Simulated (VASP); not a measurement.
Band gaps of CaSe (rock salt) from VASP (PAW), without and with spin-orbit coupling. Semilocal levels are at their own relaxed cell, hybrids and mBJ at PBE's; 0.00 means no gap at that level.

The cell of the PBEsol run:

```cif
data_CaSe
_chemical_formula_sum 'Ca1 Se1'
_space_group_name_H-M_alt 'P 1'
_space_group_IT_number 1
_cell_length_a 4.15458
_cell_length_b 4.15458
_cell_length_c 4.15458
_cell_angle_alpha 60.000
_cell_angle_beta 60.000
_cell_angle_gamma 60.000
loop_
_space_group_symop_operation_xyz
  'x, y, z'
loop_
_atom_site_label
_atom_site_type_symbol
_atom_site_fract_x
_atom_site_fract_y
_atom_site_fract_z
_atom_site_occupancy
Ca1 Ca 0.00000 0.00000 0.00000 1
Se1 Se 0.50000 0.50000 0.50000 1
```

```tsv
level	gap without SOC (eV)	gap with SOC (eV)	shift (eV)
PBEsol	1.88	?	?
r2SCAN	2.53	?	?
```

### Question
Complete the blanks.

### Answer

- r2SCAN, gap with SOC (eV): 2.39
- r2SCAN, shift (eV): -0.14
- PBEsol, gap with SOC (eV): 1.74
- PBEsol, shift (eV): -0.14

Only levels that ran to the end are used. Left out are those held back, those with too coarse a band path, GW runs whose mesh misses a band edge, hybrids' fits of cells that aren't cubic and levels without matching references; a question may draw on a part of the rest.

The compound is CaSe in the rock salt structure.
